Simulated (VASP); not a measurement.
## VASP 6.6.1 run: ScBi

INCAR

```
EDIFF = 1E-7
NSW = 0
NBANDS = 20
ENCUT = 520
SIGMA = 0.02
LREAL = .FALSE.
LWAVE = .FALSE.
IBRION = -1
LASPH = .TRUE.
PREC = Accurate
LCHARG = .FALSE.
LMAXMIX = 6
ISIF = 2
ISMEAR = -1
NELM = 120
GGA = PE
```

KPOINTS

```
KPOINTS created by Atomic Simulation Environment
0
Gamma
8 8 8
0 0 0
```

POSCAR

```
Sc Bi
 1.0000000000000000
    -0.0000000000000000    3.0069059378768852    3.0069059378768852
     3.0069059378768852   -0.0000000000000000    3.0069059378768852
     3.0069059378768852    3.0069059378768852   -0.0000000000000000
 Sc  Bi
   1   1
Cartesian
 -0.0000000000000000 -0.0000000000000000 -0.0000000000000000
  3.0069059378768848  3.0069059378768848  3.0069059378768848
```

The recommended PBE PAW datasets give the neutral cell 26 valence electrons.

Command

```
mpirun -np 1 vasp_std
```

OSZICAR

```
N       E                     dE             d eps       ncg     rms          rms(c)
DAV:   1     0.268088956083E+03    0.26809E+03   -0.13111E+04  1160   0.150E+03
DAV:   2     0.566488593392E+01   -0.26242E+03   -0.25901E+03  1160   0.454E+02
DAV:   3    -0.121645460563E+02   -0.17829E+02   -0.17460E+02  1348   0.133E+02
DAV:   4    -0.129911406819E+02   -0.82659E+00   -0.81863E+00  1564   0.299E+01
DAV:   5    -0.130291244546E+02   -0.37984E-01   -0.37982E-01  1692   0.667E+00    0.684E+00
DAV:   6    -0.115089449506E+02    0.15202E+01   -0.31304E+00  1564   0.194E+01    0.158E+00
DAV:   7    -0.114940071253E+02    0.14938E-01   -0.16438E-01  1400   0.398E+00    0.955E-01
DAV:   8    -0.114917312512E+02    0.22759E-02   -0.42201E-02  1500   0.259E+00    0.283E-01
DAV:   9    -0.114923769029E+02   -0.64565E-03   -0.86728E-03  1624   0.122E+00    0.168E-01
DAV:  10    -0.114916654446E+02    0.71146E-03   -0.29388E-03  1556   0.652E-01    0.435E-02
DAV:  11    -0.114916994493E+02   -0.34005E-04   -0.29979E-04  1564   0.228E-01    0.324E-02
DAV:  12    -0.114916668263E+02    0.32623E-04   -0.48881E-05  1584   0.788E-02    0.107E-02
DAV:  13    -0.114916646462E+02    0.21800E-05   -0.84582E-06  1932   0.272E-02    0.327E-03
DAV:  14    -0.114916647235E+02   -0.77272E-07   -0.34732E-07  1520   0.659E-03
   1 F= -.11491665E+02 E0= -.11491139E+02  d E =-.105188E-02
```

From OUTCAR

```
k-points           NKPTS =     29   k-points in BZ     NKDIM =     29   number of bands    NBANDS=     20

   NELECT =      26.0000    total number of electrons

   dimension x,y,z NGX =    32 NGY =   32 NGZ =   32
   dimension x,y,z NGXF=    64 NGYF=   64 NGZF=   64

  energy-cutoff  :      520.00
  volume of cell :       54.37
      direct lattice vectors                 reciprocal lattice vectors
     0.000000000  3.006905938  3.006905938    -0.166283885  0.166283885  0.166283885
     3.006905938  0.000000000  3.006905938     0.166283885 -0.166283885  0.166283885
     3.006905938  3.006905938  0.000000000     0.166283885  0.166283885 -0.166283885

 k-points in reciprocal lattice and weights: KPOINTS created by Atomic Simulation Env
   0.00000000  0.00000000  0.00000000       0.002
   0.12500000  0.00000000  0.00000000       0.016
   0.25000000  0.00000000  0.00000000       0.016
   0.37500000  0.00000000  0.00000000       0.016
   0.50000000  0.00000000  0.00000000       0.008
   0.12500000  0.12500000  0.00000000       0.012
   0.25000000  0.12500000  0.00000000       0.047
   0.37500000  0.12500000  0.00000000       0.047
   ...

 E-fermi :   6.1979

 k-point     1 :       0.0000    0.0000    0.0000
  band No.  band energies     occupation
      1     -44.0376      2.00000
      2     -22.6575      2.00000
      3     -22.6575      2.00000
      4     -22.6575      2.00000
      5     -16.0016      2.00000
      6     -16.0016      2.00000
      7     -15.9473      2.00000
      8     -15.9473      2.00000
      9     -15.9473      2.00000
     10      -5.5067      2.00000
     11       6.8537      0.00000
     12       6.8537      0.00000
     13       6.8537      0.00000
     14       7.2133      0.00000
     15       7.2133      0.00000
     16       7.3920      0.00000
     17       7.3920      0.00000
     18       7.3920      0.00000
     19       9.4578      0.00000
     20      13.0010      0.00000

 k-point     2 :       0.1250    0.0000    0.0000
  band No.  band energies     occupation
      1     -44.0373      2.00000
      2     -22.6623      2.00000
      3     -22.6592      2.00000
      4     -22.6592      2.00000
      5     -15.9977      2.00000
      6     -15.9977      2.00000
      7     -15.9460      2.00000
      8     -15.9448      2.00000
      9     -15.9448      2.00000
     10      -5.3620      2.00000
     11       5.5129      2.00000
     12       6.1350      1.91738
     13       6.1350      1.91738
     14       7.0199      0.00000
     15       7.0199      0.00000
     16       7.3411      0.00000
     17       8.5337      0.00000
     18       8.5337      0.00000
     19      10.7229      0.00000
     20      13.0323      0.00000

 k-point     3 :       0.2500    0.0000    0.0000
  band No.  band energies     occupation
      1     -44.0366      2.00000
      2     -22.6740      2.00000
      3     -22.6634      2.00000
      4     -22.6634      2.00000
      5     -15.9885      2.00000
      6     -15.9885      2.00000
      7     -15.9430      2.00000
      8     -15.9387      2.00000
      9     -15.9387      2.00000
     10      -4.9696      2.00000
     11       3.6052      2.00000
     12       5.2728      2.00000
     13       5.2728      2.00000
     14       7.2777      0.00000
     15       7.2777      0.00000
     16       7.4388      0.00000
     17       9.7390      0.00000
     18       9.7390      0.00000
     19      11.0101      0.00000
     20      13.8533      0.00000

 ...

  Total        0.1939460      0.1939460      0.1939460     -0.0000000     -0.0000000      0.0000000
  in kB        5.7148102      5.7148102      5.7148102     -0.0000000     -0.0000000      0.0000000
  external PRESSURE =       5.7148102 kB  Pullay stress =       0.0000000 kB

 POSITION                                       TOTAL-FORCE (eV/Angst)
 -----------------------------------------------------------------------------------
      0.00000      0.00000      0.00000        -0.000000      0.000000     -0.000000
      3.00691      3.00691      3.00691         0.000000     -0.000000      0.000000
 -----------------------------------------------------------------------------------
    total drift:                                0.000000     -0.000000      0.000000

  FREE ENERGIE OF THE ION-ELECTRON SYSTEM (eV)
  ---------------------------------------------------
  free  energy   TOTEN  =       -11.4916647235 eV

  energy  without entropy=      -11.4906128408  energy(sigma->0) =      -11.49113878
```

It converged. Results: gap between bands v and c on the k mesh -1.10 eV (bands overlap: a metal); least direct gap on the k mesh 0.36 eV; pressure 0.6 GPa. Band v is the last that the valence electrons fill when counted band by band, and c is the next.

On sound settings PBE gives a gap of -1.10 eV on its mesh and a pressure of 0.6 GPa for the intended cell.

The run took about 30 s on one core of a shared host (Intel Xeon Platinum 8488C) and held 0.19 GiB at most.
